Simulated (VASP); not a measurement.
# Pd9C8 (an interface model) in VASP: single point with LDA

Aim: the single point of Pd9C8 (an interface model) with LDA.

All numbers are computed with VASP 6.6.1; they aren't measurements. Logs are shortened: lines on timing, memory, paths and dates and some standing lists are left out, and cuts for length are marked.

### Step 1. The crystal as given

The cell holds a interface, 17 atoms: a = 4.889 Å, b = 4.889 Å, c = 21.132 Å, α = 90.00°, β = 90.00°, γ = 120.00°.

The cell was built by a generator and needn't be a form met in nature.

### Step 2. Single point, LDA

INCAR reads:

```
SYSTEM = Pd9C8
PREC = Accurate
ENCUT = 520
EDIFF = 1E-6
ISMEAR = 1
SIGMA = 0.1
LREAL = Auto
LASPH = .True.
NELM = 100
ALGO = Fast
ISIF = 2
LWAVE = .False.
LCHARG = .True.
LDIPOL = .True.
IDIPOL = 3
DIPOL = 0.5 0.5 0.533
GGA = CA
LELF = .True.
LVHAR = .True.
LVACPOTAV = .True.
NBANDS = 75
```

KPOINTS reads:

```
regular mesh
0
Gamma
  9 9 1
  0 0 0
```

POSCAR reads:

```
Pd9C8
1.0
    4.8889137446      0.0000000000      0.0000000000
   -2.4444568723      4.2339234998      0.0000000000
    0.0000000000      0.0000000000     21.1324354533
Pd C
9 8
Direct
    0.3333330000      0.6666666667      0.3312443573
    0.0000003333      0.0000003333      0.3312443573
    0.6666666667      0.3333330000      0.3312443573
    0.3270951736      0.3270951736      0.4315213434
    0.0062381597      0.6666666667      0.4315213434
    0.6666666667      0.0062381597      0.4315213434
    0.3333333333      0.0000000000      0.5360101960
    0.0000000000      0.3333333333      0.5360101960
    0.6666666667      0.6666666667      0.5285418496
    0.8327666095     -0.0009732433      0.6475401233
    0.8329268138      0.5005667238      0.6475401233
    0.3333333333      0.0000000000      0.6452461209
    0.3343065767      0.5004065195      0.6475401233
   -0.0009732433      0.8327666095      0.6475401233
    0.0000000000      0.3333333333      0.6452461209
    0.5005667238      0.8329268138      0.6475401233
    0.5004065195      0.3343065767      0.6475401233
```

Potentials or basis: VASP PAW LDA potentials, release 64 (Pd, C).

Run with:

```
$ cat potpaw_LDA.64/Pd/POTCAR potpaw_LDA.64/C/POTCAR > POTCAR
$ mpirun -np 1 vasp_std > vasp.out
```

OUTCAR:

```text
SYSTEM = Pd9C8
   PREC = Accurate
   ENCUT = 520
   EDIFF = 1E-6
   ISMEAR = 1
   LREAL = Auto
   LASPH = .True.
   NELM = 100
   ISIF = 2
   GGA = CA

 ion  position               nearest neighbor table
   1  0.333  0.667  0.331-   5 2.65   6 2.68   4 2.68   2 2.82   3 2.82   3 2.82   2 2.82   2 2.82
                             3 2.82
   2  0.000  0.000  0.331-   4 2.65   6 2.68   5 2.68   3 2.82   1 2.82   3 2.82   1 2.82   1 2.82
                             3 2.82
   3  0.667  0.333  0.331-   6 2.65   5 2.68   4 2.68   2 2.82   1 2.82   1 2.82   2 2.82   2 2.82
                             1 2.82
   4  0.327  0.327  0.432-   9 2.64   2 2.65   3 2.68   1 2.68   8 2.74   7 2.74   6 2.80   5 2.80
                             6 2.80   5 2.80   5 2.88   6 2.88
   5  0.006  0.667  0.432-   9 2.64   1 2.65   2 2.68   3 2.68   7 2.74   8 2.74   4 2.80   6 2.80
                             4 2.80   6 2.80   6 2.88   4 2.88
   6  0.667  0.006  0.432-   9 2.64   3 2.65   2 2.68   1 2.68   8 2.74   7 2.74   4 2.80   5 2.80
                             4 2.80   5 2.80   5 2.88   4 2.88
   7  0.333  0.000  0.536-  12 2.31   4 2.74   5 2.74   6 2.74  14 2.75  16 2.75  17 2.75   8 2.82
                             8 2.82   8 2.82   9 2.83   9 2.83   9 2.83
   8  0.000  0.333  0.536-  15 2.31   4 2.74   6 2.74   5 2.74  10 2.75  13 2.75  11 2.75   7 2.82
                             7 2.82   7 2.82   9 2.83   9 2.83   9 2.83
   9  0.667  0.667  0.529-   5 2.64   6 2.64   4 2.64   7 2.83   8 2.83   8 2.83   8 2.83   7 2.83
                             7 2.83
  10  0.833  0.999  0.648-  16 1.41  14 1.41  15 1.42   8 2.75
  11  0.833  0.501  0.648-  14 1.41  17 1.41  15 1.42   8 2.75
  12  0.333  0.000  0.645-  14 1.42  16 1.42  17 1.42   7 2.31
  13  0.334  0.500  0.648-  17 1.41  16 1.41  15 1.42   8 2.75
  14  0.999  0.833  0.648-  11 1.41  10 1.41  12 1.42   7 2.75
  15  0.000  0.333  0.645-  10 1.42  13 1.42  11 1.42   8 2.31
  16  0.501  0.833  0.648-  10 1.41  13 1.41  12 1.42   7 2.75
  17  0.500  0.334  0.648-  13 1.41  11 1.41  12 1.42   7 2.75

  LATTYP: Found a hexagonal cell.
 ALAT       =     4.8889137446
 C/A-ratio  =     4.3225216392

  Lattice vectors:

 A1 = (   4.8889137446,   0.0000000000,   0.0000000000)
 A2 = (  -2.4444568723,   4.2339234998,   0.0000000000)
 A3 = (   0.0000000000,   0.0000000000,  21.1324354533)

Analysis of symmetry for initial positions (statically):
=====================================================================
 Subroutine PRICEL returns:
 Original cell was already a primitive cell.

 Routine SETGRP: Setting up the symmetry group for a
 hexagonal supercell.

 Subroutine GETGRP returns: Found  6 space group operations
 (whereof  2 operations were pure point group operations)
 out of a pool of 24 trial point group operations.

The static configuration has the point symmetry C_1h.
 The point group associated with its full space group is C_3v.

Analysis of symmetry for dynamics (positions and initial velocities):
=====================================================================
 Subroutine PRICEL returns:
 Original cell was already a primitive cell.

 Routine SETGRP: Setting up the symmetry group for a
 hexagonal supercell.

 Subroutine GETGRP returns: Found  6 space group operations
 (whereof  2 operations were pure point group operations)
 out of a pool of 24 trial point group operations.

The dynamic configuration has the point symmetry C_1h.
 The point group associated with its full space group is C_3v.

 Subroutine INISYM returns: Found  6 space group operations
 (whereof  2 operations are pure point group operations),
 and found     1 'primitive' translations

----------------------------------------------------------------------------------------

                                     Primitive cell

  volume of cell :     437.4263

  direct lattice vectors                    reciprocal lattice vectors
     4.888913745  0.000000000  0.000000000     0.204544415  0.118093773  0.000000000
    -2.444456872  4.233923500  0.000000000     0.000000000  0.236187546  0.000000000
     0.000000000  0.000000000 21.132435453     0.000000000  0.000000000  0.047320622

  length of vectors
     4.888913745  4.888913745 21.132435453     0.236187546  0.236187546  0.047320622

  position of ions in fractional coordinates (direct lattice)
     0.333333000  0.666666667  0.331244357
     0.000000333  0.000000333  0.331244357
     0.666666667  0.333333000  0.331244357
     0.327095174  0.327095174  0.431521343
     0.006238160  0.666666667  0.431521343
     0.666666667  0.006238160  0.431521343
[... 9 lines left out ...]
     0.500566724  0.832926814  0.647540123
     0.500406519  0.334306577  0.647540123
[... 41 lines left out ...]

 Subroutine IBZKPT returns following result:
 ===========================================

 Found     12 irreducible k-points:

 Following reciprocal coordinates:
            Coordinates               Weight
  0.000000  0.000000  0.000000      1.000000
  0.111111  0.000000  0.000000      6.000000
  0.222222  0.000000  0.000000      6.000000
  0.333333  0.000000  0.000000      6.000000
  0.444444  0.000000  0.000000      6.000000
  0.111111  0.111111  0.000000      6.000000
  0.222222  0.111111  0.000000     12.000000
  0.333333  0.111111  0.000000     12.000000
  0.444444  0.111111  0.000000      6.000000
  0.222222  0.222222  0.000000      6.000000
  0.333333  0.222222  0.000000     12.000000
  0.333333  0.333333  0.000000      2.000000
   k-points           NKPTS =     12   k-points in BZ     NKDIM =     12   number of bands    NBANDS=     75
   number of dos      NEDOS =    301   number of ions     NIONS =     17
   total plane-waves  NPLWV = 207360
   dimension x,y,z NGX =    36 NGY =   36 NGZ =  160
   dimension x,y,z NGXF=    72 NGYF=   72 NGZF=  320
   ions per type =               9   8
   NGX,Y,Z   is equivalent  to a cutoff of  12.24, 12.24, 12.59 a.u.
   NGXF,Y,Z  is equivalent  to a cutoff of  24.48, 24.48, 25.17 a.u.
 SYSTEM =  Pd9C8
   PREC   = accura    normal or accurate (medium, high low for compatibility)
   ISTART =      0    job   : 0-new  1-cont  2-samecut
   ICHARG =      2    charge: 1-file 2-atom 10-const
   ISPIN  =      1    spin polarized calculation?
   LNONCOLLINEAR =      F non collinear calculations
   LSORBIT =      F    spin-orbit coupling
   LASPH  =      T    aspherical Exc in radial PAW
   ENCUT  =  520.0 eV  38.22 Ry    6.18 a.u.   9.09  9.09 39.29*2*pi/ulx,y,z
   NELM   =    100;   NELMIN=  2; NELMDL= -5     # of ELM steps
   EDIFF  = 0.1E-05   stopping-criterion for ELM
   LREAL  =      T    real-space projection
   EDIFFG = 0.1E-04   stopping-criterion for IOM
   NSW    =      0    number of steps for IOM
   IBRION =     -1    ionic relax: 0-MD 1-quasi-New 2-CG
   NFREE  =      0    steps in history (QN), initial steepest desc. (CG)
   ISIF   =      2    stress and relaxation
   ISYM   =      2    0-nonsym 1-usesym 2-fastsym
   POTIM  = 0.5000    time-step for ionic-motion
   TEBEG  =    0.0;   TEEND  =   0.0 temperature during run
   PSTRESS=    0.0 pullay stress
   NELECT =     122.0000    total number of electrons
   NUPDOWN=      -1.0000    fix difference up-down
   EMIN   =  10.00;   EMAX   =-10.00  energy-range for DOS
   EFERMI =   0.00;   METHOD = LEGACY
   ISMEAR =     1;   SIGMA  =   0.10  broadening in eV -4-tet -1-fermi 0-gaus
   EFERMI_NEDOS =   21; number of points for ismear=-14 and -15
   IALGO  =     68    algorithm
   IMIX   =      4    mixing-type and parameters
     AMIX     =   0.40;   BMIX     =  1.00
     AMIX_MAG =   1.60;   BMIX_MAG =  1.00
  volume/ion in A,a.u.               =      25.73       173.64
  Fermi-wavevector in a.u.,A,eV,Ry     =   1.069612  2.021275 15.566029  1.144071
  Thomas-Fermi vector in A             =   2.205297
   LORBIT       =      0    0 simple, 1 ext, 2 COOP (PROOUT), +10 PAW based schemes
   GGA     = CA    functional components
   LHFCALC =     F    Hartree Fock is set to
   AEXX    =    0.0000 exact exchange contribution
   IVDW    =     0    specifies the selected vdW correction
   LEPSILON=     F    determine dielectric tensor
   LRPA    =     F    only Hartree local field effects (RPA)
 non-spin polarized calculation
 RMM-DIIS sequential band-by-band and
 Methfessel and Paxton  Order N= 1 SIGMA  =   0.10
  energy-cutoff  :      520.00
  volume of cell :      437.43
 maximum number of plane-waves:     11817
   NGX = 19   NGY = 19   NGZ = 79

 dipolmoment           0.000000      0.000000      0.069154 electrons x Angstroem

 number of electron     121.9999996 magnetization

 dipolmoment           0.000000      0.000000     -0.164468 electrons x Angstroem

 Free energy of the ion-electron system (eV)
  ---------------------------------------------------
  ext. energy  EPLUGINS =         0.00000000
  ---------------------------------------------------
  free energy    TOTEN  =      -134.21878539 eV

  energy without entropy =     -134.20217780  energy(sigma->0) =     -134.21324953

 E-fermi :   1.1824     XC(G=0):  -6.3731

 val. band max:        1.1769054555   @ k =   0.3333   0.3333   0.0000
 cond. band min:       1.1877045383   @ k =   0.4444   0.1111   0.0000
 fundamental gap:      0.0107990827
 Fermi energy:         1.1824478758

 k-point     1 :       0.0000    0.0000    0.0000
  band No.  band energies     occupation
      1     -18.9609      2.00000
      2     -13.6016      2.00000
      3     -13.5387      2.00000
      4     -13.5387      2.00000
      5     -12.8056      2.00000
      6     -12.7076      2.00000
[... 901 lines left out ...]
     72       7.0080      0.00000
     73       7.0145      0.00000
 [bands above 73 left out]

------------------------ aborting loop because EDIFF is reached ----------------------------------------

  FORCE on cell =-STRESS in cart. coord.  units (eV):
  Direction    XX          YY          ZZ          XY          YZ          ZX
  --------------------------------------------------------------------------------------
  -------------------------------------------------------------------------------------
  Total       -8.4208770     -8.4208770      0.1350952     -0.0000000      0.0000000      0.0000000
  in kB      -30.8434515    -30.8434515      0.4948179     -0.0000000      0.0000000      0.0000000
  external PRESSURE =     -20.3973617 kB  Pullay stress =       0.0000000 kB

 VOLUME and BASIS-vectors are now :
 -----------------------------------------------------------------------------
  energy-cutoff  :      520.00
  volume of cell :      437.43
      direct lattice vectors                 reciprocal lattice vectors
     4.888913745  0.000000000  0.000000000     0.204544415  0.118093773  0.000000000
    -2.444456872  4.233923500  0.000000000     0.000000000  0.236187546  0.000000000
     0.000000000  0.000000000 21.132435453     0.000000000  0.000000000  0.047320622

 POSITION                                       TOTAL-FORCE (eV/Angst)
 -----------------------------------------------------------------------------------
     -0.00000      2.82262      7.00000        -0.002990      0.000000     -0.009790
      0.00000      0.00000      7.00000         0.001495      0.002589     -0.009790
      2.44446      1.41131      7.00000         0.001495     -0.002589     -0.009790
      0.79957      1.38490      9.11910         0.000166      0.000287     -0.010919
     -1.59914      2.82262      9.11910        -0.000332      0.000000     -0.010919
      3.24403      0.02641      9.11910         0.000166     -0.000287     -0.010919
[... 9 lines left out ...]
      0.41117      3.52655     13.68410         0.003357     -0.001216      0.000264
      1.62925      1.41543     13.68410        -0.000626      0.003515      0.000264
 -----------------------------------------------------------------------------------
    total drift:                                0.000000      0.000000      0.026929

  FREE ENERGIE OF THE ION-ELECTRON SYSTEM (eV)
  ---------------------------------------------------
  free  energy   TOTEN  =      -134.2187853932 eV

  energy  without entropy=     -134.2021777964  energy(sigma->0) =     -134.21324953

 vacuum level on the upper side and lower side of the slab         5.300         6.737
```

Wall time 8.4 min (1 thread of Intel Xeon 6975P-C (Granite Rapids), shared host); peak memory 0.49 GiB.

What came out:

| Quantity | Value |
| --- | --- |
| Free energy | -134.2188 eV |
| Largest force | 0.021 eV/Å |
| Band gap on the k mesh | none (metal or under the smearing width) |
| Work function of the upper face | 4.12 eV |
| Work function of the lower face | 5.55 eV |

Forces on the atoms (eV/Å):
```
Pd  -0.003  0.000 -0.010
Pd   0.001  0.003 -0.010
Pd   0.001 -0.003 -0.010
Pd   0.000  0.000 -0.011
Pd   0.000  0.000 -0.011
Pd   0.000  0.000 -0.011
Pd   0.000  0.000  0.003
Pd   0.000  0.000  0.003
Pd   0.000  0.000  0.014
C   -0.001 -0.004  0.000
C   -0.003  0.002  0.000
C    0.000  0.000  0.021
C    0.003  0.001  0.000
C   -0.003 -0.002  0.000
C    0.000  0.000  0.021
C    0.003 -0.001  0.000
C   -0.001  0.004  0.000
```
